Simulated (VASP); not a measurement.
# NiS: U from linear response

What U does NiS call for? The start is a cell from a database of measured crystal structures.

Main program and level: VASP 6.6.1; PBEsol, spin-polarised from an antiferromagnetic start; plane waves and PAW (Ni, Ni, S), in the first sound run; inputs show where later runs differ.

The database entry behind the starting cell differs from later determinations by our own check (about 0.4 % short), so it need not match the best structure at ambient conditions.

### Step 1. The structure

The structure is hexagonal, space group P6_3/mmc (No. 194). The conventional cell has a = 3.425 Å, b = 3.425 Å, c = 5.340 Å, α = 90.00°, β = 90.00°, γ = 120.00°. Nearest to Ni lie 6 S at 2.39 Å and 2 Ni at 2.67 Å. Nearest to S lie 6 Ni at 2.39 Å. Farther neighbours and most contacts between anions are not listed.

### Step 2. Ground state

The shifted atom is typed as a species of its own, and density and orbitals are saved as the common start.

INCAR reads:

```
SYSTEM = NiS
PREC = Accurate
ENCUT = 350
EDIFF = 1E-06
NELM = 150
ISMEAR = 0
SIGMA = 0.05
LREAL = .FALSE.
ALGO = Normal
GGA = PS
NBANDS = 24
ISPIN = 2
MAGMOM = 1 -1 0 0
LMAXMIX = 4
LORBIT = 11
LWAVE = .TRUE.
LCHARG = .TRUE.
KPAR = 2
AMIX = 0.2
BMIX = 1E-04
AMIX_MAG = 0.8
BMIX_MAG = 1E-04
```

POSCAR reads:

```
NiS
1.0
    3.4250000000      0.0000000000      0.0000000000
   -1.7125000000      2.9661370080      0.0000000000
    0.0000000000      0.0000000000      5.3400000000
Ni Ni S
1 1 2
Direct
    0.0000000000      0.0000000000      0.5000000000
    0.0000000000      0.0000000000      0.0000000000
    0.6666666667      0.3333333333      0.7500000000
    0.3333333333      0.6666666667      0.2500000000
```

KPOINTS reads:

```
Automatic mesh
0
Gamma
5 5 3
0 0 0
```

The projector-augmented-wave data sets are Ni, Ni and S (PBE family, release 64).

Command:

```bash
$ mpirun -np 2 vasp_std
```

Log:

```text
[banner, memory and clock lines left out]
running    2 mpi-ranks, on    1 nodes
 distrk:  each k-point on    1 cores,    2 groups
 distr:  one band on    1 cores,    1 groups

 POSCAR found type information on POSCAR NiNiS
 POSCAR found :  3 types and       4 ions
|                                                                             |
|               ----> ADVICE to this user running VASP <----                  |
|                                                                             |
|     You enforced a specific xc type in the INCAR file but a different       |
|     [... a line on the potential file left out ...]
|     I HOPE YOU KNOW WHAT YOU ARE DOING!                                     |
|                                                                             |

 LDA part: xc-table for (Slater+PW92), standard interpolation
 POSCAR, INCAR and KPOINTS ok, starting setup
 FFT: planning ... GRIDC
 FFT: planning ... GRID_SOFT
 FFT: planning ... GRID
 WAVECAR not read
 entering main loop
       N       E                     dE             d eps       ncg     rms          rms(c)
DAV:   1     0.174152136912E+03    0.17415E+03   -0.11045E+04  1160   0.113E+03
DAV:   2    -0.111586418300E+02   -0.18531E+03   -0.17166E+03  1296   0.269E+02
DAV:   3    -0.243277333610E+02   -0.13169E+02   -0.12712E+02  1408   0.817E+01
DAV:   4    -0.247059009001E+02   -0.37817E+00   -0.37725E+00  1384   0.145E+01
DAV:   5    -0.247203018889E+02   -0.14401E-01   -0.14395E-01  1480   0.278E+00    0.204E+01
DAV:   6    -0.226108623122E+02    0.21094E+01   -0.91464E+00  1520   0.549E+01    0.152E+01
DAV:   7    -0.224479687775E+02    0.16289E+00   -0.11617E+00  1568   0.201E+01    0.101E+01
DAV:   8    -0.224126077081E+02    0.35361E-01   -0.12409E-01  1864   0.540E+00    0.393E+00
DAV:   9    -0.224280313192E+02   -0.15424E-01   -0.35396E-02  1736   0.576E+00    0.201E+00
DAV:  10    -0.224136594493E+02    0.14372E-01   -0.23916E-02  1656   0.620E+00    0.744E-01
DAV:  11    -0.224150560937E+02   -0.13966E-02   -0.52651E-03  1688   0.140E+00    0.389E-01
DAV:  12    -0.224162368106E+02   -0.11807E-02   -0.21813E-03  1680   0.970E-01    0.284E-01
DAV:  13    -0.224173027706E+02   -0.10660E-02   -0.17120E-03  1792   0.118E+00    0.140E-01
DAV:  14    -0.224177048613E+02   -0.40209E-03   -0.96118E-04  1848   0.701E-01    0.708E-02
DAV:  15    -0.224178416825E+02   -0.13682E-03   -0.20989E-04  1888   0.342E-01    0.432E-02
DAV:  16    -0.224178925749E+02   -0.50892E-04   -0.11062E-04  1848   0.234E-01    0.293E-02
DAV:  17    -0.224179059970E+02   -0.13422E-04   -0.15872E-05  1632   0.464E-02    0.317E-02
DAV:  18    -0.224179053295E+02    0.66755E-06   -0.91746E-07   872   0.146E-02
   1 F= -.22417905E+02 E0= -.22412347E+02  d E =-.111157E-01  mag=     0.0002
 writing wavefunctions
```

It took 7.2 s on 2 MPI ranks of Intel Xeon 6975P-C (Granite Rapids), shared host; peak memory 0.32 GiB; 13 s of CPU time.

The logs omit lines about the potential files and the build; timing stands in the text.

OUTCAR, selected parts (step 2):

```text
ion  position               nearest neighbor table
   1  0.000  0.000  0.500-   3 2.39   4 2.39   3 2.39   4 2.39   3 2.39   4 2.39   2 2.67   2 2.67

  LATTYP: Found a hexagonal cell.
 ALAT       =     3.4250000000
 C/A-ratio  =     1.5591240876

 Subroutine GETGRP returns: Found 12 space group operations
 (whereof 12 operations were pure point group operations)

The static configuration has the point symmetry D_3d.

 Found     12 irreducible k-points:

   k-points           NKPTS =     12   k-points in BZ     NKDIM =     12   number of bands    NBANDS=     24

   dimension x,y,z NGX =    24 NGY =   24 NGZ =   36
   dimension x,y,z NGXF=    48 NGYF=   48 NGZF=   72

   ENCUT  =  350.0 eV  25.72 Ry    5.07 a.u.   5.22  5.22  8.15*2*pi/ulx,y,z

   NELECT =      32.0000    total number of electrons

 k-points in reciprocal lattice and weights: Automatic mesh
   0.00000000  0.00000000  0.00000000       0.013
   0.20000000  0.00000000  0.00000000       0.080
   0.40000000  0.00000000  0.00000000       0.080
   0.20000000  0.20000000  0.00000000       0.080
   0.40000000  0.20000000  0.00000000       0.080
   0.00000000  0.00000000  0.33333333       0.027
   0.20000000  0.00000000  0.33333333       0.080
   0.00000000  0.20000000  0.33333333       0.080
   0.40000000  0.00000000  0.33333333       0.080
   0.00000000  0.40000000  0.33333333       0.080
   0.20000000  0.20000000  0.33333333       0.160
   0.40000000  0.20000000  0.33333333       0.160

 average (electrostatic) potential at core
       1 -82.8474       2 -82.8471       3 -84.1486       4 -84.1486

 E-fermi :   8.5319

 spin component 1
 k-point     1 :       0.0000    0.0000    0.0000
  band No.  band energies     occupation
    ...
     12       6.9399      1.00000
     13       6.9907      1.00000
     14       6.9907      1.00000
     15       7.5340      1.00000
     16       8.0275      1.00000
     17       9.9821      0.00000
     18       9.9821      0.00000
     19      12.0850      0.00000
     20      12.7236      0.00000
     21      15.2431      0.00000
    ...

 k-point     2 :       0.2000    0.0000    0.0000
  band No.  band energies     occupation
    ...
     11       6.7988      1.00000
     12       6.8718      1.00000
     13       6.9853      1.00000
     14       7.2025      1.00000
     15       7.9209      1.00000
     16       8.6452      0.00068
     17       8.6525      0.00032
     18       9.7874      0.00000
     19      13.3951      0.00000
     20      14.3644      0.00000
    ...

 k-point     3 :       0.4000    0.0000    0.0000
  band No.  band energies     occupation
    ...
     12       6.8317      1.00000
     13       6.8548      1.00000
     14       7.0349      1.00000
     15       7.4119      1.00000
     16       7.7433      1.00000
     17       9.0998      0.00000
     18       9.9855      0.00000
     19      13.0049      0.00000
     20      13.3675      0.00000
     21      13.5624      0.00000
    ...

 k-point     4 :       0.2000    0.2000    0.0000
  band No.  band energies     occupation
    ...
     11       6.8063      1.00000
     12       6.8389      1.00000
     13       6.9866      1.00000
     14       7.0367      1.00000
     15       7.6928      1.00000
     16       8.5934      0.04090
     17       8.6333      0.00207
     18       8.9851      0.00000
     19      12.7432      0.00000
     20      14.8226      0.00000
    ...

 k-point     5 :       0.4000    0.2000    0.0000
  band No.  band energies     occupation
    ...
     12       6.7666      1.00000
     13       6.8411      1.00000
     14       7.1738      1.00000
     15       7.1897      1.00000
     16       8.0543      1.00000
     17       8.5539      0.26692
     18       8.7162      0.00000
     19      11.6633      0.00000
     20      14.7799      0.00000
     21      15.4230      0.00000
    ...

 k-point     6 :       0.0000    0.0000    0.3333
  band No.  band energies     occupation
    ...
     12       6.6409      1.00000
     13       6.6987      1.00000
     14       7.3867      1.00000
     15       8.3242      1.00000
     16       8.3242      1.00000
     17       9.5555      0.00000
     18       9.5555      0.00000
     19      12.9871      0.00000
     20      13.8850      0.00000
     21      15.4846      0.00000
    ...

  Total       -2.1998243     -2.1998243     -4.0313174      0.0000000      0.0000000      0.0000000
  in kB      -64.9689034    -64.9689034   -119.0596322      0.0000000      0.0000000      0.0000000
  external PRESSURE =     -82.9991463 kB  Pullay stress =       0.0000000 kB

  energy-cutoff  :      350.00
  volume of cell :       54.25
      direct lattice vectors                 reciprocal lattice vectors
     3.425000000  0.000000000  0.000000000     0.291970803  0.168569422  0.000000000
    -1.712500000  2.966137008  0.000000000     0.000000000  0.337138843  0.000000000
     0.000000000  0.000000000  5.340000000     0.000000000  0.000000000  0.187265918

 POSITION                                       TOTAL-FORCE (eV/Angst)
 -----------------------------------------------------------------------------------
      0.00000      0.00000      2.67000         0.000000      0.000000      0.000000
      0.00000      0.00000      0.00000         0.000000      0.000000      0.000000
      1.71250      0.98871      4.00500        -0.000000      0.000000      0.000215
     -0.00000      1.97742      1.33500        -0.000000      0.000000     -0.000215
 -----------------------------------------------------------------------------------
    total drift:                               -0.000000      0.000000      0.000000

  FREE ENERGIE OF THE ION-ELECTRON SYSTEM (eV)
  ---------------------------------------------------
  free  energy   TOTEN  =       -22.4179053295 eV

  energy  without entropy=      -22.4067895938  energy(sigma->0) =      -22.41234746

 total charge
# of ion       s       p       d       tot
------------------------------------------
    1        0.389   0.451   8.402   9.241
    2        0.389   0.451   8.401   9.241
    3        1.346   2.262   0.000   3.608
    4        1.346   2.262   0.000   3.608
--------------------------------------------------
tot          3.469   5.425  16.803  25.698

 magnetization (x)
# of ion       s       p       d       tot
------------------------------------------
    1        0.000   0.000   0.010   0.010
    2        0.000   0.000  -0.000   0.000
    3        0.000   0.001   0.000   0.001
    4        0.000   0.001   0.000   0.001
--------------------------------------------------
tot          0.001   0.003   0.010   0.013

[... 6 further parts left out ...]
```

The k-mesh is coarse for a metal. LASPH is off, so gradient terms of the non-spherical density inside the spheres are left out; for open d or f shells this can shift gaps and moments. The PAW data sets were made with PBE, which is usual practice but a small mismatch for other functionals.

This step gave:

* electronic cycles: 18
* electrons: 32
* free energy (TOTEN): -22.42 eV
* energy at zero smearing: -22.41 eV
* Fermi energy: 8.532 eV
* labelled metallic, from the levels on this mesh: yes

Spin moment in the PAW sphere by atom:

| atom | spin moment in the PAW sphere (μB) |
| --- | --- |
| Ni1 | 0.0100 |
| Ni2 | 0.0000 |
| S3 | 0.0010 |
| S4 | 0.0010 |

The total moment is the log's last value; OUTCAR's line is one cycle older.

The moments of the start collapsed, so the response belongs to a non-magnetic state; other starts were not tried.

### Step 3. Shifted potential, frozen density, alpha -0.2

This step: PBEsol, with a shift of one shell's potential, spin-polarised from an antiferromagnetic start; plane waves and PAW (Ni, Ni, S) (VASP 6.6.1).

With the density held, the shell's charge shows the bare response.

INCAR, as its differences from that of step 2:

```diff
@@ -15,4 +15,4 @@
 LORBIT = 11
-LWAVE = .TRUE.
-LCHARG = .TRUE.
+LWAVE = .FALSE.
+LCHARG = .FALSE.
 KPAR = 2
@@ -22 +22,7 @@
 BMIX_MAG = 1E-04
+LDAU = .TRUE.
+LDAUTYPE = 3
+LDAUL = 2 -1 -1
+LDAUU = -0.2 0 0
+LDAUJ = -0.2 0 0
+ICHARG = 11
```

POSCAR is that of step 2.

KPOINTS is that of step 2.

The WAVECAR or CHGCAR of an earlier step is read.

Command:

```bash
$ mpirun -np 2 vasp_std
```

Log:

```text
[banner, memory and clock lines left out]
running    2 mpi-ranks, on    1 nodes
 distrk:  each k-point on    1 cores,    2 groups
 distr:  one band on    1 cores,    1 groups

 POSCAR found type information on POSCAR NiNiS
 POSCAR found :  3 types and       4 ions
 [... a notice as in an earlier step ...]

 LDA part: xc-table for (Slater+PW92), standard interpolation
 found WAVECAR, reading the header
 WARNING: stress and forces are not correct
 POSCAR, INCAR and KPOINTS ok, starting setup
 FFT: planning ... GRIDC
 FFT: planning ... GRID_SOFT
 FFT: planning ... GRID
 reading WAVECAR
 the WAVECAR file was read successfully
 charge density read from file: CHGCAR, NiS
magnetization read from file: component  1
 entering main loop
       N       E                     dE             d eps       ncg     rms          rms(c)
DAV:   1    -0.207459076086E+02   -0.20746E+02   -0.12635E-02  1616   0.350E+00
DAV:   2    -0.207462994924E+02   -0.39188E-03   -0.39188E-03  1296   0.485E-01
DAV:   3    -0.207463008111E+02   -0.13186E-05   -0.13179E-05  1560   0.239E-02
DAV:   4    -0.207463008340E+02   -0.22903E-07   -0.22364E-07   872   0.369E-03
   1 F= -.20746301E+02 E0= -.20740974E+02  d E =-.106542E-01  mag=     0.0002
```

Wall time 2.6 s (2 MPI ranks); peak memory 0.31 GiB.

From OUTCAR (step 3):

```text
The static configuration has the point symmetry D_3d.

 Found     12 irreducible k-points:

   NELECT =      32.0000    total number of electrons

 E-fermi :   8.5962

 spin component 1
 k-point     1 :       0.0000    0.0000    0.0000
  band No.  band energies     occupation
    ...
     12       6.9407      1.00000
     13       7.0981      1.00000
     14       7.0981      1.00000
     15       7.5350      1.00000
     16       8.1253      1.00000
     17      10.0388      0.00000
     18      10.0389      0.00000
     19      12.0855      0.00000
     20      12.7259      0.00000
     21      15.2437      0.00000
    ...

 k-point     2 :       0.2000    0.0000    0.0000
  band No.  band energies     occupation
    ...
     11       6.8351      1.00000
     12       7.0033      1.00000
     13       7.0687      1.00000
     14       7.2796      1.00000
     15       8.0186      1.00000
     16       8.6526      0.05540
     17       8.7518      0.00001
     18       9.8379      0.00000
     19      13.3998      0.00000
     20      14.3706      0.00000
    ...

 k-point     3 :       0.4000    0.0000    0.0000
  band No.  band energies     occupation
    ...
     12       6.9203      1.00000
     13       6.9252      1.00000
     14       7.1645      1.00000
     15       7.5164      1.00000
     16       7.8306      1.00000
     17       9.1667      0.00000
     18      10.0374      0.00000
     19      13.0136      0.00000
     20      13.3773      0.00000
     21      13.5821      0.00000
    ...

 k-point     4 :       0.2000    0.2000    0.0000
  band No.  band energies     occupation
    ...
     11       6.8882      1.00000
     12       6.9060      1.00000
     13       7.1154      1.00000
     14       7.1304      1.00000
     15       7.7902      1.00000
     16       8.6551      0.04797
     17       8.6933      0.00301
     18       9.0477      0.00000
     19      12.7493      0.00000
     20      14.8360      0.00000
    ...

  Total       -5.4617601     -5.4617601     -7.1203849      0.0000000     -0.0000000      0.0000000
  in kB     -161.3058652   -161.3058652   -210.2911566      0.0000000     -0.0000000      0.0000000
  external PRESSURE =    -177.6342956 kB  Pullay stress =       0.0000000 kB

 POSITION                                       TOTAL-FORCE (eV/Angst)
 -----------------------------------------------------------------------------------
      0.00000      0.00000      2.67000        -0.000000      0.000000      0.000000
      0.00000      0.00000      0.00000        -0.000000      0.000000      0.000000
      1.71250      0.98871      4.00500        -0.000000      0.000000     -0.105879
     -0.00000      1.97742      1.33500         0.000000     -0.000000      0.105879
 -----------------------------------------------------------------------------------
    total drift:                               -0.000000      0.000000      0.000000

  FREE ENERGIE OF THE ION-ELECTRON SYSTEM (eV)
  ---------------------------------------------------
  free  energy   TOTEN  =       -20.7463008340 eV

  energy  without entropy=      -20.7356466448  energy(sigma->0) =      -20.74097374

 total charge
# of ion       s       p       d       tot
------------------------------------------
    1        0.390   0.454   8.258   9.102
    2        0.388   0.451   8.484   9.323
    3        1.347   2.275   0.000   3.621
    4        1.347   2.275   0.000   3.621
--------------------------------------------------
tot          3.472   5.453  16.742  25.667

 magnetization (x)
# of ion       s       p       d       tot
------------------------------------------
    1       -0.000  -0.000   0.004   0.004
    2        0.000   0.000  -0.003  -0.003
    3        0.000   0.000   0.000   0.000
    4        0.000   0.000   0.000   0.000
--------------------------------------------------
tot          0.000   0.000   0.001   0.001

[... 8 parts as in an earlier step ...]

[... 9 further parts left out ...]
```

Numbers from this step:

| Item | Value |
| --- | --- |
| electronic cycles | 4 |
| free energy (TOTEN) | -20.75 eV |
| energy at zero smearing | -20.74 eV |
| Fermi energy | 8.596 eV |

Energy at zero smearing: -20.74097 eV.

(Continued in part 2 of 3.)

[Lines on the potential files, build, host, timing and source positions are cut from VASP's logs without a mark.]

[Logs are printed without paths, hosts, clocks, repeated set-up lines and the standing remarks that a program may print on its own settings, such as how far it seeks lower states.]

[Hosts, paths, dates, database ids (printed as entryN), source tags and the programs' standing remarks are cut or masked in the printed files.]

[In band tables of VASP the shares of atoms and orbitals are scaled to a sum of 1 inside the atoms' spheres.]

[Runs that stopped without an error message from VASP are left out.]
